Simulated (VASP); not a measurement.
Computed with LDA (Ceperley-Alder, Perdew-Zunger), VASP's LDA PAW potentials (set 64) (plane waves; VASP).

VASP ran on this input.

**INCAR**
```
# general
SYSTEM =ZnSiP2
PREC   =Accurate
ENCUT  =400   # plane-wave cut-off (eV)
LREAL  =F   # projection in real space or not
LASPH  =T   # aspherical one-centre terms
ICHARG =11

# electronic loop
EDIFF  =1E-7   # SCF stop (eV)
NELM   =100   # most electronic steps
ALGO   =Normal
LMAXMIX=4

# smearing
ISMEAR =0   # Gaussian
SIGMA  =0.05   # width (eV)

# output
LWAVE  =F
LCHARG =F
LORBIT =11   # lm-projected
```

POSCAR:
```
ZnSiP2
1
   -2.6563377024     2.6563377024     5.1809006525
    2.6563377024    -2.6563377024     5.1809006525
    2.6563377024     2.6563377024    -5.1809006525
Zn Si P
2 2 4
Direct
  1.0000000000   1.0000000000   1.0000000000
  0.7500000000   0.2500000000   0.5000000000
  0.5000000000   0.5000000000   1.0000000000
  0.2500000000   0.7500000000   0.5000000000
  0.8750000000   0.8616137813   0.4866137813
  0.1383862187   0.6250000000   0.0133862187
  0.3750000000   0.3883862187   0.5133862187
  0.6116137813   0.1250000000   0.9866137813
```

### KPOINTS
```
k-points along high-symmetry lines
10
Line-mode
Reciprocal
  0.000000   0.000000   0.000000 ! GAMMA
 -0.000000   0.000000   0.500000 ! X

 -0.000000   0.000000   0.500000 ! X
  0.250000   0.250000   0.250000 ! P

  0.250000   0.250000   0.250000 ! P
 -0.000000   0.500000   0.000000 ! N

 -0.000000   0.500000   0.000000 ! N
  0.000000   0.000000   0.000000 ! GAMMA

  0.000000   0.000000   0.000000 ! GAMMA
  0.500000   0.500000  -0.500000 ! M

  0.500000   0.500000  -0.500000 ! M
  0.316885   0.683115  -0.316885 ! S

 -0.316885   0.316885   0.316885 ! S_0
  0.000000   0.000000   0.000000 ! GAMMA

 -0.000000   0.000000   0.500000 ! X
 -0.133769   0.133769   0.500000 ! R

  0.500000   0.500000  -0.133769 ! G
  0.500000   0.500000  -0.500000 ! M
```

POTCAR, in this order: Zn Si P (LDA.64 set). Program: vasp_std. Read from the step before: CHGCAR.

Output

**OSZICAR**
```
       N       E                     dE             d eps       ncg     rms          rms(c)
DAV:   1     0.281735989315E+03    0.28174E+03   -0.20060E+04  5580   0.145E+03
DAV:   2    -0.118754223266E+02   -0.29361E+03   -0.28586E+03  5931   0.331E+02
DAV:   3    -0.403577333362E+02   -0.28482E+02   -0.27503E+02  6760   0.104E+02
DAV:   4    -0.411173254249E+02   -0.75959E+00   -0.75718E+00  6590   0.171E+01
DAV:   5    -0.411352398396E+02   -0.17914E-01   -0.17908E-01  7131   0.246E+00
DAV:   6    -0.411356032610E+02   -0.36342E-03   -0.36336E-03  6677   0.346E-01
DAV:   7    -0.411356152801E+02   -0.12019E-04   -0.12018E-04  7202   0.574E-02
DAV:   8    -0.411356156355E+02   -0.35544E-06   -0.35541E-06  6559   0.984E-03
DAV:   9    -0.411356156516E+02   -0.16023E-07   -0.16006E-07  5204   0.185E-03
   1 F= -.41135616E+02 E0= -.41135616E+02  d E =-.123311E-13
```

File OUTCAR:
```
 val. band max:        4.8981597135   @ k =   0.0000   0.0000   0.0000

 cond. band min:       5.9964481845   @ k =   0.0000   0.0000   0.0000



 k-point     1 :       0.0000    0.0000    0.0000
  band No.  band energies     occupation
      1      -8.3701      2.00000
      2      -5.3252      2.00000
      3      -5.3245      2.00000
      4      -5.3245      2.00000
      5      -3.8001      2.00000
      6      -2.2374      2.00000
      7      -2.1788      2.00000
      8      -2.1788      2.00000
      9      -2.1612      2.00000
     10      -2.0394      2.00000
     11      -1.9963      2.00000
     12      -1.9831      2.00000
     13      -1.8701      2.00000
     14      -1.8366      2.00000
     15      -1.8366      2.00000
     16      -1.5853      2.00000
     17      -0.1622      2.00000
     18       0.4086      2.00000
     19       0.4086      2.00000
     20       0.7095      2.00000
     21       1.1692      2.00000
     22       2.3664      2.00000
     23       2.3664      2.00000
     24       4.7710      2.00000
     25       4.7710      2.00000
     26       4.8982      2.00000
     27       5.9964      0.00000
     28       6.6131      0.00000
     29       7.6258      0.00000
     30       8.1478      0.00000
     31       8.1672      0.00000

 k-point     2 :       0.0000    0.0000    0.0556
  band No.  band energies     occupation
      1      -8.3468      2.00000
      2      -5.3802      2.00000
      3      -5.3532      2.00000
      4      -5.3226      2.00000
      5      -3.7570      2.00000
      6      -2.2414      2.00000
      7      -2.2019      2.00000
      8      -2.1798      2.00000
      9      -2.1565      2.00000
     10      -2.0424      2.00000
     11      -2.0056      2.00000
     12      -1.9890      2.00000
     13      -1.8650      2.00000
     14      -1.8637      2.00000
     15      -1.8186      2.00000
     16      -1.5412      2.00000
     17      -0.1679      2.00000
     18       0.3788      2.00000
...
```

The density is held fixed in this step, so its total energy and stress have no physical meaning.

The compound is ZnSiP2 in the chalcopyrite structure. It was relaxed first.
